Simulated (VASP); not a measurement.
Method: PBE GGA, VASP's PBE PAW potentials (set 64) (plane waves; VASP).

VASP ran on this input.

File POSCAR:
```
Yb
1.0
  0.0000000000   2.7114732558   2.7114732558
  2.7114732558   0.0000000000   2.7114732558
  2.7114732558   2.7114732558   0.0000000000
Yb
1
Direct
  0.0000000000   0.0000000000   0.0000000000
```

File KPOINTS:
```
Automatic
0
G
  15 15 15
0 0 0
```

**INCAR**
```
! general
SYSTEM    =  Yb
PREC      =  Accurate
ENCUT     =  400
LREAL     =  .False.   ! projection in real space or not
LASPH     =  .True.

! electronic loop
EDIFF     =  1E-8   ! SCF stop (eV)
NELM      =  100
ALGO      =  Normal
LMAXMIX   =  6

! smearing
ISMEAR    =  0   ! Gaussian
SIGMA     =  0.01   ! width (eV)

! functional
GGA       =  PE   ! PBE

! ions
IBRION    =  8
NSW       =  1   ! most ionic steps

! output
LWAVE     =  .False.
LCHARG    =  .False.

! other
LEPSILON  =  .True.
```

POTCAR, in this order: Yb_2 (PBE.64 set). Program: vasp_std.

Question: What will the output report for the number of irreducible k-points (NKPTS), number of bands (NBANDS), largest plane-wave count, number of space-group operations, FFT grid (NGX, NGY, NGZ)?

Answer: 
```json
{
  "number of irreducible k-points (NKPTS)": "120",
  "number of bands (NBANDS)": "8",
  "largest_plane_wave_count": "745",
  "number_of_space_group_operations": "48",
  "FFT grid (NGX, NGY, NGZ)": "28 × 28 × 28"
}
```

The crystal is elemental Yb in the fcc structure. It was relaxed first. The 4f electrons are frozen in the core of the lanthanide potential, so the 4f levels are missing. In divalent Yb this shell is full and carries no moment.
